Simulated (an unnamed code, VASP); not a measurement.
# Cross-check of TiPt (Ti-Pt-Pt-Ti stack, (100) layers) between VASP and the unnamed code

One calculation is typed for both programs; each brings its own data sets. How far apart do they land? Of the first pair: The structure shown is the start of the unnamed-code relaxation below; VASP solves that cell, so the two are compared at the walk's first step.

Method: plane waves, with VASP 6.6.1 beside it; PBEsol, in the unnamed code.

## 1. Starting point

The cell holds 4 atoms: 2 Ti and 2 Pt. Its edges and angles: a = 2.772 Å, b = 2.772 Å, c = 35.560 Å, α = 90.0°, β = 90.0°, γ = 90.0°. It derives from TiPt. Vacuum lies along c. The height across the vacuum is the one that the program set for its solve, not the one typed.

## 2. The unnamed code: relaxation, PBEsol

The unnamed code runs on its PAW soft_1 files.

The two programs are compared at the cell with which this relaxation starts, whose forces are those of its first step.

input.yaml reads:

```yaml
crystal:
  lattice:
    - [2.77186, 0.0, 0.0]
    - [0.0, 2.77186, 0.0]
    - [0.0, 0.0, 16.88]
  atoms:
    - { symbol: Ti, position: [0.0, 0.0, 0.32582938] }
    - { symbol: Pt, position: [0.5, 0.5, 0.44194313] }
    - { symbol: Pt, position: [0.0, 0.0, 0.55805687] }
    - { symbol: Ti, position: [0.5, 0.5, 0.67417062] }
  periodic: [true, true, false]
kpoints:
  mp_grid: { grid: [8, 8, 1] }
hamiltonian:
  xc: pbesol
  pseudopotentials: { kind: paw, paw: { folder: soft_1 }, xc_functional: pbe }
scf:
  occupations: { method: gaussian, width: 0.1 }
output:
  forces: true
  stress: true
  eigenvalues: true
relax:
  adjacent_minimum: "off"
  f_tol: 0.05
  max_steps: 80
  cell: { stress_2d_tol: 0.02 }
```

Launch:

```
> dft run input.yaml --threads 4 --pin off --max-ram 12288MiB --backend cpu --events-out ev --progress --plain --runs-dir out
```

Numbers of over 12 decimals in the logs are rounded to 6 here.

The program printed:

```text
Warning: crystal.periodic: the lattice vector that does not repeat stood 0.000° off the slab's normal, 16.880 Å along it as the deck builds it. The run solves the slab on a vector along the normal, 35.560 Å long, with every atom where it was (on the deck's vector they left 11.00 Å outside them, and the widest stretch free of ions among them is 1.96 Å). A fractional position that the run reports is one of the run's ce [...]
The last accepted step is kept in <dir> (removed where the run ends without a failure and the disk answers)
crystal.periodic: the lattice vector that does not repeat stood 0.000° off the slab's normal, 16.880 Å along it as the deck builds it. The run solves the slab on a vector along the normal, 35.560 Å long, with every atom where it was (on the deck's vector they left 11.00 Å outside them, and the widest stretch free of ions among them is 1.96 Å). A fractional position that the run reports is one of the run's cell, which [...]
Engine: dft, aarch64-unknown-linux-gnu
Pseudopotentials: kind: paw
Pseudopotential: Ti, paw, valence charge 12, recommended cutoff 420 eV (normal), soft_1/Ti.paw
Pseudopotential: Pt, paw, valence charge 18, recommended cutoff 420 eV (normal), soft_1/Pt.paw
Functional definition: PBEsol
  exchange = pbesol_x
  correlation = pbesol_c
Crystal: 4 atoms, lattice volume = 273.215 Å³
Basis set: ecut = 420 eV, 5459 PW (Γ), exchange–correlation on 40×40×480 points (8 copies of the dense FFT grid, shifted against one another)
Bands: 36, of which v1, the nominal top of the filled ones, is band 30 counted from 1 (29 counted from 0)
Symmetry: 16 space group operations
Space group: P4/nmm (ITA 129), of the structure as read, at distance tolerance 6.5e-5 Å
k-points: 15 of 64
Non-local potential: Ti, projectors of the file, l = 0: 3, l = 1: 2, l = 2: 3, l = 3: 1
Non-local potential: Pt, projectors of the file, l = 0: 3, l = 1: 2, l = 2: 2, l = 3: 1
PAW form: soft (Blöchl's): semilocal exchange-correlation on the pseudo side does not see the compensation charge
PAW frozen core: Ti, regenerated for the run's functional, and the local potential with it (the file was generated under x = pbe(κ = 0.804, μ = 0.219515), c = pbe(β = 0.066725))
PAW frozen core: Pt, regenerated for the run's functional, and the local potential with it (the file was generated under x = pbe(κ = 0.804, μ = 0.219515), c = pbe(β = 0.066725))
PAW one-centre angular grid: Ti, 590 points (default); XC on 64 Gauss nodes
PAW one-centre angular grid: Pt, 590 points (default); XC on 64 Gauss nodes
Initial density: superposition of atomic densities (neutral atoms: chi_scale 0, normalization atom)
Initial wavefunctions: pseudopotential atomic-orbital guess
Functional: x = pbesol(κ = 0.804, μ = 0.123457), c = pbesol(β = 0.046)
[...]
SCF iter   5: F=—  HF=-29718.496917 eV  |F-HF|=—  |Δ(HF+E_count)|=   1.31e-4  Δρ=1.35e-5  dr2=5.01e-7  ethr=2.86e-9  ⟨swp⟩=3.7  Hψ=1187  notcnv=0
SCF iter   6: F=—  HF=-29718.496917 eV  |F-HF|=—  |Δ(HF+E_count)|=   2.35e-8  Δρ=5.15e-6  dr2=5.72e-8  ethr=8.34e-10  ⟨swp⟩=3.5  Hψ=1077  notcnv=0
SCF iter   7: F=—  HF=-29718.496917 eV  |F-HF|=—  |Δ(HF+E_count)|=   1.39e-7  Δρ=2.66e-6  dr2=1.74e-8  ethr=1.89e-11  ⟨swp⟩=12.1  Hψ=3238  notcnv=0
SCF iter   8: F=-29718.496917 eV  HF=-29718.496917 eV  |F-HF|=2.10e-8  |Δ(HF+E_count)|=   2.34e-8  Δρ=8.94e-7  dr2=2.30e-9  ethr=1.89e-11  ⟨swp⟩=6.0  Hψ=2037  notcnv=0
SCF 6 converged in 8 iterations: F = -29718.496917 eV  dr2 = 2.30e-9
relax step   6: F+E_penalty+E_count = -29718.49691698 eV  Δ(F+E_penalty+E_count) = -1.046e-4 eV  max|allowed force component| = 7.065e-3 eV/Å  Δτ_max = 0.0037 Å  P = +0.032 N/m  Ω = 266.169 Å³  energy of the carried Pulay correction = +4.985e-4 eV  fix = [c, alpha, beta]  reactions: c +0.000 N/m  (8 SCF iters, dr2 threshold 1.13e-8 eV, accepted)
[...]
relax step   7: F+E_penalty+E_count = -29718.49692302 eV  Δ(F+E_penalty+E_count) = -6.038e-6 eV  max|allowed force component| = 1.356e-4 eV/Å  Δτ_max = 0.0017 Å  P = +0.002 N/m  Ω = 266.311 Å³  energy of the carried Pulay correction = +4.883e-4 eV  fix = [c, alpha, beta]  reactions: c +0.000 N/m  (8 SCF iters, dr2 threshold 1.02e-9 eV, accepted)
[...]
relax step   8: F+E_penalty+E_count = -29718.49636207 eV  Δ(F+E_penalty+E_count) = +5.609e-4 eV  max|allowed force component| = 1.404e-4 eV/Å  Δτ_max = 0.0000 Å  P = +0.015 N/m  Ω = 266.311 Å³  fix = [c, alpha, beta]  reactions: c +0.000 N/m  stress off target by 1.45e-2 N/m on what of the cell is left free  SCF on the basis re-selected at this cell (its energy is not comparable with the rows above)  (9 SCF iters)
basis re-selected at this cell: Δ(F+E_penalty+E_count) = +5.609e-4 eV, ΔP = +0.012 N/m vs the last step (what re-selecting the basis moved, of the pressure what is left beyond the Pulay correction that the steps carried, after the strain that the cell walked since its last selection, with what the two solves' SCF thresholds leave and, on support functions, any second-order correction that the steps lacked; it is no m [...]
SCF converged after 9 iterations
Free energy (F): -29718.496362 eV
Harris-Foulkes:  -29718.496362 eV  (|F-HF|=5.09e-11)
Internal energy: -29718.467397 eV  (E = F + TS)
E sigma→0 (E₀):  -29718.481879 eV
Entropy (-TS):   -0.028965 eV (-7.241 meV/atom)
Fermi energy:    -4.624263 eV
--- Per-component energies (eV) ---
  E_band       = -2021.333039
  E_kinetic    = 1757.369398
  E_local      = -287882.269177  (includes V_loc(G=0)·N_el)
  E_nonlocal   = 538.376819
  E_hartree    = 142693.490049
  E_xc         = -692.829987
  E_vxc        = -832.168130  (∫ρ·V_xc dr)
  E_paw        = -20727.270729  (= ΣΔE_a)
  E_vpaw       = -989.624128  (= ΣTr[D̂ρ^β])
  E_aug_tail   = 0.002044  (compensation charges beyond the density's cutoff)
  E_ewald      = 134593.811354
  E_core_change = 0.852832  (= ΣΔE_core)
  E_smearing   = -0.028965  (= −TS)
  E_closure    = 0.000000  (closes the sum)
  Σ components = -29718.496362   (vs F -29718.496362, Δ=0.00e0)
--- Forces (eV/Å), atoms counted from 1 ---
  atom   1  Ti     0.00000000    -0.00000000    -0.00011582
  atom   2  Pt    -0.00000000     0.00000000     0.00014044
  atom   3  Pt     0.00000000    -0.00000000    -0.00014044
  atom   4  Ti    -0.00000000     0.00000000     0.00011582
  max |Σ_I F_I| component: 2.71e-20 eV/Å
--- 2D stress c σ (N/m, compression-positive) ---
        0.014514       0.000000       0.000000
        0.000000       0.014514      -0.000000
        0.000000      -0.000000       0.000000
  P = ½ c Tr σ = 0.0145 N/m
--- Band table (eV; the first three rows and the last of 15) ---
  k-point 0: bands = [... 26 lower, -6.1619, -5.7421, -5.5588, -5.4747, -5.2886, -4.8384, -4.4709, -4.2136, ... 2 higher]
  k-point 1: bands = [... 26 lower, -5.7545, -5.6803, -5.6633, -5.2937, -5.1974, -4.9750, -4.4221, -4.1205, ... 2 higher]
  k-point 2: bands = [... 26 lower, -6.3335, -5.8599, -5.2883, -5.1271, -4.8494, -4.8454, -4.2812, -3.6005, ... 2 higher]
  k-point 14: bands = [... 26 lower, -4.6408, -4.6408, -4.0515, -4.0515, -3.3226, -3.3226, -2.2478, -2.2478, ... 2 higher]
--- Relaxed structure (7 steps of the walk, 7 accepted, 1 SCFs on fresh bases) ---
  F+E_penalty+E_count = -29718.49636207 eV   max|allowed force component| = 1.404e-4 eV/Å   (the final SCF, on the basis selected at the relaxed cell)
  cell:  # Å, volume = 266.3111 Å³
    - [2.736615, 0, 0]
    - [0, 2.736615, 0]
    - [0, 0, 35.5600002624]
  atoms:
    - { symbol: Ti, position: [0, 0, 0.155451] }
    - { symbol: Pt, position: [0.5, 0.5, 0.207055] }
    - { symbol: Pt, position: [0, 0, 0.267636] }
    - { symbol: Ti, position: [0.5, 0.5, 0.319239] }
```

Wall time 26 s (4 threads of Arm Neoverse V1, shared host); peak memory 0.68 GiB.

Reading the cycles: dr2 is the Hartree energy of the density residual (eV), the measure of convergence; HF is the Harris–Foulkes estimate of the energy, which meets the free energy F at convergence.

## 3. VASP: single point, PBEsol, start cell, pair 1

The same cell, functional, mesh and smearing now go to VASP, with its own data sets.

Lines of VASP's logs that name or quote its potential files are left out.

INCAR reads:

```
SYSTEM = TiPt
PREC = Accurate
ENCUT = 400
EDIFF = 1E-06
NELM = 120
ISMEAR = 0
SIGMA = 0.1
LREAL = .FALSE.
ALGO = Normal
GGA = PS
NBANDS = 28
LASPH = .TRUE.
LORBIT = 11
LWAVE = .FALSE.
LCHARG = .FALSE.
ISIF = 2
LDIPOL = .TRUE.
IDIPOL = 3
DIPOL = 0.5 0.5 0.237
LVHAR = .TRUE.
GGA_COMPAT = .FALSE.
NELMDL = -8
KPAR = 2
```

POSCAR reads:

```
TiPt
1.0
    2.7718600000      0.0000000000      0.0000000000
    0.0000000000      2.7718600000      0.0000000000
    0.0000000000      0.0000000000     35.5600000000
Ti Pt
2 2
Direct
    0.0000000000      0.0000000000      0.1546681665
    0.5000000000      0.5000000000      0.3200224972
    0.5000000000      0.5000000000      0.2097862767
    0.0000000000      0.0000000000      0.2649043870
```

KPOINTS reads:

```
Automatic mesh
0
Gamma
8 8 1
0 0 0
```

Potentials, in the order of the species: Ti_sv and Pt (PBE family, release 64).

Launch:

```
> mpirun -np 2 vasp_std
```

The program printed:

```text
[banner, memory and clock lines left out]
running    2 mpi-ranks, on    1 nodes
 distrk:  each k-point on    1 cores,    2 groups
 distr:  one band on    1 cores,    1 groups

 POSCAR found type information on POSCAR TiPt
 POSCAR found :  2 types and       4 ions
|                                                                             |
|               ----> ADVICE to this user running VASP <----                  |
|                                                                             |
|     You enforced a specific xc type in the INCAR file but a different       |
|     [... a line on the potential file left out ...]
|     I HOPE YOU KNOW WHAT YOU ARE DOING!                                     |
|                                                                             |

 LDA part: xc-table for (Slater+PW92), standard interpolation
 POSCAR, INCAR and KPOINTS ok, starting setup
 FFT: planning ... GRIDC
 FFT: planning ... GRID_SOFT
 FFT: planning ... GRID
 WAVECAR not read
 entering main loop
       N       E                     dE             d eps       ncg     rms          rms(c)
DAV:   1     0.357722325824E+03    0.35772E+03   -0.18995E+04  1040   0.113E+03
DAV:   2     0.129461005047E+02   -0.34478E+03   -0.33450E+03  1012   0.336E+02
DAV:   3    -0.284624259180E+02   -0.41409E+02   -0.39950E+02  1408   0.104E+02
DAV:   4    -0.336652898324E+02   -0.52029E+01   -0.51423E+01  1224   0.311E+01
DAV:   5    -0.340882321093E+02   -0.42294E+00   -0.42279E+00  1220   0.725E+00
DAV:   6    -0.340958021818E+02   -0.75701E-02   -0.75683E-02  1196   0.127E+00
DAV:   7    -0.340960879392E+02   -0.28576E-03   -0.28573E-03  1276   0.196E-01
DAV:   8    -0.340960937259E+02   -0.57867E-05   -0.57861E-05  1140   0.294E-02    0.198E+01
DAV:   9    -0.309028945068E+02    0.31932E+01   -0.13206E+01  1096   0.291E+01    0.822E+00
DAV:  10    -0.340287631977E+02   -0.31259E+01   -0.31875E+01  1112   0.301E+01    0.182E+01
DAV:  11    -0.310645333836E+02    0.29642E+01   -0.54811E+00  1092   0.122E+01    0.755E+00
DAV:  12    -0.302860037568E+02    0.77853E+00   -0.37730E+00  1220   0.991E+00    0.175E+00
DAV:  13    -0.303220233798E+02   -0.36020E-01   -0.32498E-01  1116   0.272E+00    0.149E+00
DAV:  14    -0.302981578665E+02    0.23866E-01   -0.13565E-01  1116   0.197E+00    0.417E-01
[...]
DAV:  20    -0.302998834059E+02   -0.49145E-04   -0.16242E-05   928   0.176E-02    0.783E-03
DAV:  21    -0.302999597834E+02   -0.76378E-04   -0.62825E-06   724   0.102E-02    0.383E-03
DAV:  23    -0.303000430666E+02   -0.36067E-04   -0.31189E-06   628   0.407E-03    0.139E-03
DAV:  24    -0.303000519868E+02   -0.89203E-05   -0.47679E-07   552   0.288E-03    0.881E-04
DAV:  25    -0.303000571765E+02   -0.51897E-05   -0.15861E-07   504   0.150E-03    0.523E-04
DAV:  26    -0.303000600365E+02   -0.28600E-05   -0.17166E-07   504   0.128E-03    0.340E-04
DAV:  27    -0.303000616216E+02   -0.15851E-05   -0.62699E-08   484   0.990E-04    0.168E-04
DAV:  28    -0.303000624512E+02   -0.82956E-06   -0.36683E-08   472   0.570E-04
   1 F= -.30300062E+02 E0= -.30286916E+02  d E =-.262920E-01
```

From OUTCAR (step 3):

```text
ion  position               nearest neighbor table
   1  0.000  0.000  0.155-   3 2.77   3 2.77   3 2.77   3 2.77
   2  0.500  0.500  0.320-   4 2.77   4 2.77   4 2.77   4 2.77
   3  0.500  0.500  0.210-   1 2.77   1 2.77   1 2.77   1 2.77   4 2.77   4 2.77   4 2.77   4 2.77

  LATTYP: Found a simple tetragonal cell.
 ALAT       =     2.7718600000
 C/A-ratio  =    12.8289307541

 Subroutine GETGRP returns: Found 16 space group operations
 (whereof  8 operations were pure point group operations)

The static configuration has the point symmetry C_4v.
 The point group associated with its full space group is D_4h.

 Found     15 irreducible k-points:

   k-points           NKPTS =     15   k-points in BZ     NKDIM =     15   number of bands    NBANDS=     28

   dimension x,y,z NGX =    18 NGY =   18 NGZ =  240
   dimension x,y,z NGXF=    36 NGYF=   36 NGZF=  480

   ENCUT  =  400.0 eV  29.40 Ry    5.42 a.u.   4.52  4.52 57.99*2*pi/ulx,y,z

   NELECT =      44.0000    total number of electrons

 k-points in reciprocal lattice and weights: Automatic mesh
   0.00000000  0.00000000  0.00000000       0.016
   0.12500000  0.00000000  0.00000000       0.062
   0.25000000  0.00000000  0.00000000       0.062
   0.37500000  0.00000000  0.00000000       0.062
   0.50000000  0.00000000  0.00000000       0.031
   0.12500000  0.12500000  0.00000000       0.062
   0.25000000  0.12500000  0.00000000       0.125
   0.37500000  0.12500000  0.00000000       0.125
   0.50000000  0.12500000  0.00000000       0.062
[...]
0.50000000  0.37500000  0.00000000       0.062
   0.50000000  0.50000000  0.00000000       0.016

 dipolmoment           0.000000      0.000000      0.000007 electrons x Angstroem

 average (electrostatic) potential at core
       1 -81.8806       2 -81.8806       3 -75.0081       4 -75.0081

 E-fermi :  -1.0561

 k-point     1 :       0.0000    0.0000    0.0000
  band No.  band energies     occupation
    ...
     20      -2.2663      2.00000
     21      -1.9454      2.00000
     22      -1.8631      2.00000
     23      -1.5479      2.00000
     24      -1.3955      2.00000
     25      -0.9196      0.05355
     26      -0.8964      0.02393
     27       0.6092      0.00000
     28       1.1124      0.00000

 k-point     2 :       0.1250    0.0000    0.0000
  band No.  band energies     occupation
    ...
     20      -1.9432      2.00000
     21      -1.8782      2.00000
     22      -1.7389      2.00000
     23      -1.6237      2.00000
     24      -1.4990      2.00000
     25      -0.8156      0.00067
     26      -0.7389      0.00001
     27       0.1039      0.00000
     28       1.2382      0.00000

 k-point     3 :       0.2500    0.0000    0.0000
  band No.  band energies     occupation
    ...
     20      -1.8938      2.00000
     21      -1.8321      2.00000
     22      -1.7104      2.00000
     23      -1.2611      1.99626
     24      -1.2580      1.99570
     25      -0.6043      0.00000
     26      -0.1725      0.00000
     27       0.2258      0.00000
     28       1.3063      0.00000

  Total       -3.2954086     -3.2954086     -1.3543932      0.0000000      0.0000000      0.0000000
  in kB      -19.3248227    -19.3248227     -7.9423865      0.0000000      0.0000000      0.0000000
  external PRESSURE =     -15.5306773 kB  Pullay stress =       0.0000000 kB

  energy-cutoff  :      400.00
  volume of cell :      273.21
      direct lattice vectors                 reciprocal lattice vectors
     2.771860000  0.000000000  0.000000000     0.360768581  0.000000000  0.000000000
     0.000000000  2.771860000  0.000000000     0.000000000  0.360768581  0.000000000
     0.000000000  0.000000000 35.560000000     0.000000000  0.000000000  0.028121485

 POSITION                                       TOTAL-FORCE (eV/Angst)
 -----------------------------------------------------------------------------------
      0.00000      0.00000      5.50000        -0.000000      0.000000      0.767404
      1.38593      1.38593     11.38000         0.000000     -0.000000     -0.767404
      1.38593      1.38593      7.46000        -0.000000      0.000000     -1.704239
      0.00000      0.00000      9.42000        -0.000000      0.000000      1.704239
 -----------------------------------------------------------------------------------
    total drift:                                0.000000      0.000000      0.000261

  FREE ENERGIE OF THE ION-ELECTRON SYSTEM (eV)
  ---------------------------------------------------
  free  energy   TOTEN  =       -30.3000624512 eV

  energy  without entropy=      -30.2737704964  energy(sigma->0) =      -30.28691647

 vacuum level on the upper side and lower side of the slab         3.413         3.413

 total charge
# of ion       s       p       d       tot
------------------------------------------
    1        2.223   6.088   1.886  10.197
    2        2.223   6.088   1.886  10.197
    3        0.711   0.639   8.037   9.387
    4        0.711   0.639   8.037   9.387
--------------------------------------------------
tot          5.868  13.454  19.845  39.167

[... 3 further parts left out ...]
```

The run ends at a pressure of -1.55 GPa, with forces up to 1.7 eV/Å.

## 4. Differences

Known differences besides the potentials themselves: the unnamed code cuts the interaction across the vacuum, VASP repeats the sheet with a dipole correction (LDIPOL); the data sets hold 60 valence electrons in the unnamed code (on its PAW soft_1 files) and 44 in VASP; the cutoff is 420 eV in the unnamed code and 400 eV in VASP; the unnamed code makes its cores anew for this functional, VASP keeps those of its PBE data sets. Total energies have different zeros and are not compared.

Forces (eV/Å; atoms numbered as in POSCAR):

| atom | unnamed code x, y, z | VASP x, y, z |
| --- | --- | --- |
| Ti1 | 0.000, 0.000, 0.769 | 0.000, 0.000, 0.767 |
| Ti2 | 0.000, 0.000, -0.769 | 0.000, 0.000, -0.767 |
| Pt3 | 0.000, 0.000, -1.722 | 0.000, 0.000, -1.704 |
| Pt4 | 0.000, 0.000, 1.722 | 0.000, 0.000, 1.704 |

The forces differ by 7.1 meV/Å r.m.s., which is 0.9 % of the r.m.s. force of 0.763 eV/Å (both taken over all components). Where the cell holds vacuum, a pressure given here is an average over it and none of the material.

## 5. The unnamed code: relaxation, PBEsol

This run makes the geometry at which the two programs are then compared.

The structure compared here is the end of the unnamed-code relaxation.

This is the run of step 2 again, met here at its other cell.

[end of part 1 of 2]

[Lines on the potential files, build, host, timing and source positions are cut from VASP's logs without a mark.]

[Logs are printed without paths, hosts, clocks, repeated set-up lines and the standing remarks that a program may print on its own settings, such as how far it seeks lower states.]

[Hosts, paths, dates, database ids (printed as entryN), source tags and the programs' standing remarks are cut or masked in the printed files.]

[VASP runs that did not converge can be left out without a line of their own.]
